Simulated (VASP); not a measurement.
These are PBEsol GGA, VASP's PBE PAW potentials (set 64) (plane waves; VASP 6.6.1) values and carry that method's errors.

Input for VASP

### KPOINTS
```
Automatic mesh
0
Gamma
6 6 6
0 0 0
```

**POSCAR**
```
ZnSiP2
1
   -2.5997936015     2.5997936015     5.0704331718
    2.5997936015    -2.5997936015     5.0704331718
    2.5997936015     2.5997936015    -5.0704331718
Zn Si P
2 2 4
Direct
  1.0000000000   0.0000000000   0.0000000000
  0.7500000000   0.2500000000   0.5000000000
  0.5000000000   0.5000000000   1.0000000000
  0.2500000000   0.7500000000   0.5000000000
  0.8750000000   0.8627068290   0.4877068290
  0.1372931710   0.6250000000   0.0122931710
  0.3750000000   0.3872931710   0.5122931710
  0.6127068290   0.1250000000   0.9877068290
```

### INCAR
```
! general
SYSTEM   =  ZnSiP2
PREC     =  Accurate
ENCUT    =  500   ! plane-wave cut-off (eV)
LREAL    =  .FALSE.   ! projection in real space or not
LASPH    =  .TRUE.

! electronic loop
EDIFF    =  1E-6
NELM     =  100   ! most electronic steps
ALGO     =  Normal   ! blocked Davidson
LMAXMIX  =  4   ! l cut-off of mixed one-centre charges

! smearing
ISMEAR   =  0   ! Gaussian
SIGMA    =  0.05   ! width (eV)

! functional
GGA      =  PS

! ions
IBRION   =  2   ! conjugate gradients
NSW      =  40
ISIF     =  3   ! ions, shape and volume
EDIFFG   =  -0.02   ! ionic stop
PSTRESS  =  100   ! kbar

! output
LWAVE    =  .FALSE.
LCHARG   =  .FALSE.
```

POTCAR, in this order: Zn Si P (PBE.64 set). Program: vasp_std.

Output

OSZICAR:
```
       N       E                     dE             d eps       ncg     rms          rms(c)
DAV:   1     0.336942794499E+03    0.33694E+03   -0.22813E+04  1860   0.173E+03
DAV:   2    -0.521265872541E+01   -0.34216E+03   -0.33277E+03  1965   0.375E+02
DAV:   3    -0.404568758154E+02   -0.35244E+02   -0.34059E+02  2196   0.119E+02
DAV:   4    -0.415736366330E+02   -0.11168E+01   -0.11128E+01  2225   0.215E+01
DAV:   5    -0.415995931368E+02   -0.25957E-01   -0.25946E-01  2336   0.330E+00    0.138E+01
DAV:   6    -0.399592166975E+02    0.16404E+01   -0.56529E+00  2387   0.716E+01    0.947E+00
DAV:   7    -0.398936714843E+02    0.65545E-01   -0.39952E+00  2112   0.152E+01    0.464E+00
DAV:   8    -0.398711858589E+02    0.22486E-01   -0.11422E-01  2850   0.337E+00    0.175E+00
DAV:   9    -0.398639389850E+02    0.72469E-02   -0.47762E-02  2401   0.391E+00    0.212E-01
DAV:  10    -0.398629205198E+02    0.10185E-02   -0.61957E-03  2891   0.126E+00    0.150E-01
DAV:  11    -0.398630082143E+02   -0.87694E-04   -0.11187E-03  2707   0.256E-01    0.850E-02
DAV:  12    -0.398630449953E+02   -0.36781E-04   -0.10714E-04  2189   0.583E-02    0.341E-02
DAV:  13    -0.398630422046E+02    0.27907E-05   -0.14270E-04  2955   0.104E-01    0.217E-02
DAV:  14    -0.398630383506E+02    0.38540E-05   -0.21827E-05  2653   0.580E-02    0.171E-02
DAV:  15    -0.398630372435E+02    0.11071E-05   -0.43561E-06  1898   0.186E-02    0.785E-03
DAV:  16    -0.398630372189E+02    0.24566E-07   -0.16881E-06  1546   0.825E-03
   1 F= -.31307009E+02 E0= -.31307009E+02  d E =-.313070E+02
```

**OUTCAR**
```
------------------------ aborting loop because EDIFF is reached ----------------------------------------
  FORCE on cell =-STRESS in cart. coord.  units (eV):
  Direction    XX          YY          ZZ          XY          YZ          ZX
  --------------------------------------------------------------------------------------
  Total        8.6039401      8.6039401      8.6529987      0.0000000     -0.0000000      0.0000000
  in kB      100.5599764    100.5599764    101.1333573      0.0000000     -0.0000000      0.0000000
  external PRESSURE =       0.7511034 kB  Pullay stress =     100.0000000 kB
  volume of cell :      137.08
      direct lattice vectors                 reciprocal lattice vectors
    -2.599793602  2.599793602  5.070433172     0.000000000  0.192322960  0.098610904
     2.599793602 -2.599793602  5.070433172     0.192322960  0.000000000  0.098610904
     2.599793602  2.599793602 -5.070433172     0.192322960  0.192322960  0.000000000
 POSITION                                       TOTAL-FORCE (eV/Angst)
 -----------------------------------------------------------------------------------
      0.00000      0.00000      0.00000        -0.000000      0.000000     -0.000000
      0.00000      2.59979      2.53522        -0.000000      0.000000      0.000000
      0.00000      0.00000      5.07043         0.000000     -0.000000     -0.000000
      2.59979      0.00000      2.53522         0.000000     -0.000000     -0.000000
      1.23598      1.29990      6.33804         0.003555     -0.000000     -0.000000
      1.29990     -1.23598      3.80282         0.000000     -0.003555      0.000000
      1.36382      1.29990      1.26761        -0.003555      0.000000      0.000000
      1.29990      3.83577     -1.26761        -0.000000      0.003555     -0.000000
 -----------------------------------------------------------------------------------
    total drift:                                0.000016      0.000016      0.000012
  FREE ENERGIE OF THE ION-ELECTRON SYSTEM (eV)
  ---------------------------------------------------
  free  energy   TOTEN  =       -39.8630372189 eV

  energy  without entropy=      -39.8630372189  energy(sigma->0) =      -39.86303722
  enthalpy is  TOTEN    =       -31.3070089040 eV   P V=        8.5560283149

 reached required accuracy - stopping structural energy minimisation
```
(Selected blocks of OUTCAR.)

The compound is ZnSiP2 in the chalcopyrite structure. It was relaxed first under an external pressure of 10 GPa.
